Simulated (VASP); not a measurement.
# Be3CdTe4: relaxation of cell and atoms with PBE

The system is Be3CdTe4.

```
Be Cd Te
1.0
    -3.71853    3.71853    3.71853
     3.71853   -3.71853    3.71853
     3.71853    3.71853   -3.71853
Be Cd Te
3 1 4
Direct
  0.00000 0.50000 0.50000
  0.50000 0.00000 0.50000
  0.50000 0.50000 0.00000
  0.00000 0.00000 0.00000
  0.34217 0.00000 0.00000
  0.00000 0.34217 0.00000
  0.00000 0.00000 0.34217
  0.65783 0.65783 0.65783
```

The cell was built by a generator and needn't be a form met in nature.

```json
{
 "Program": "VASP 6.6.1",
 "Task": "relaxation of cell and atoms",
 "Functional": "PBE",
 "Potentials or basis": "VASP PAW PBE potentials, release 64 (Be, Cd, Te)",
 "Cutoff": "520 eV",
 "k mesh": "3 × 3 × 3",
 "Occupations": "gaussian, width 0.15 eV",
 "Spin": "no spin polarisation",
 "Further INCAR settings": "PREC = Normal; ALGO = Fast; EDIFF = 0.0001; IBRION = 2; EDIFFG = -0.08; NSW = 24; ISIF = 3"
}
```

```yaml
Relaxed_volume: 22.56 Å³/atom
Relaxed_cell: a = 6.167 Å, b = 6.167 Å, c = 6.167 Å, α = 109.47°, β = 109.47°, γ = 109.47°
Space_group_after_relaxing_to_0.05_Å: I-43m (No. 217)
Energy_gained_by_relaxing: 1219.6 meV/atom
Ionic_steps: 9
Pressure_after_relaxing: -0.5 GPa
Largest_force_after_relaxing: 0.019 eV/Å
Band_gap_on_the_k_mesh: none (metal or under the smearing width)
```

Forces in eV/Å, atoms in the order of the input:
```
Be   0.000  0.000  0.000
Be   0.000  0.000  0.000
Be   0.000  0.000  0.000
Cd   0.000  0.000  0.000
Te   0.011 -0.011 -0.011
Te  -0.011  0.011 -0.011
Te  -0.011 -0.011  0.011
Te   0.011  0.011  0.011
```

The path:
| step | energy change (eV) | largest force (eV/Å) | pressure (GPa) | volume (Å³) |
| --- | --- | --- | --- | --- |
| 1 | 0.0000 | 11.6728 | 19.28 | 205.67 |
| 2 | -4.0848 | 0.8274 | -8.19 | 312.18 |
| 3 | -7.1404 | 0.9860 | -5.46 | 253.09 |
| 4 | -7.1637 | 1.1480 | -5.23 | 250.96 |
| 5 | -7.1743 | 1.4729 | -4.53 | 247.03 |
| 6 | -8.2479 | 1.4868 | -3.60 | 223.14 |
| 7 | -9.4103 | 1.3034 | 3.17 | 178.20 |
| 8 | -9.7551 | 0.0937 | -0.19 | 180.27 |
| 9 | -9.7571 | 0.0191 | -0.53 | 180.52 |

Final structure:
```
Be Cd Te
1.0
    -3.56030    3.56030    3.56030
     3.56030   -3.56030    3.56030
     3.56030    3.56030   -3.56030
Be Cd Te
3 1 4
Direct
  0.00000 0.50000 0.50000
  0.50000 0.00000 0.50000
  0.50000 0.50000 0.00000
  0.00000 0.00000 0.00000
  0.44534 0.00000 0.00000
  0.00000 0.44534 0.00000
  0.00000 0.00000 0.44534
  0.55466 0.55466 0.55466
```

Levels at points of the mesh, in eV from the Fermi level:
| k point | band 19 | band 20 | band 21 | band 22 | band 23 | band 24 |
| --- | --- | --- | --- | --- | --- | --- |
| (0.00, 0.00, 0.00) | -0.92 | -0.92 | -0.92 | -0.40 | 1.38 | 1.38 |

It took 77 s on 1 thread of AMD EPYC 9R14 (Zen 4) (shared host), peak memory 0.2 GiB.

Caveat: the k mesh is coarse (spacing up to 0.40 Å⁻¹), so the values aren't converged; the relaxation stopped at a loose force limit of 0.08 eV/Å, so its end isn't a converged minimum. Spin-orbit coupling is left out, which matters for the levels of Te.
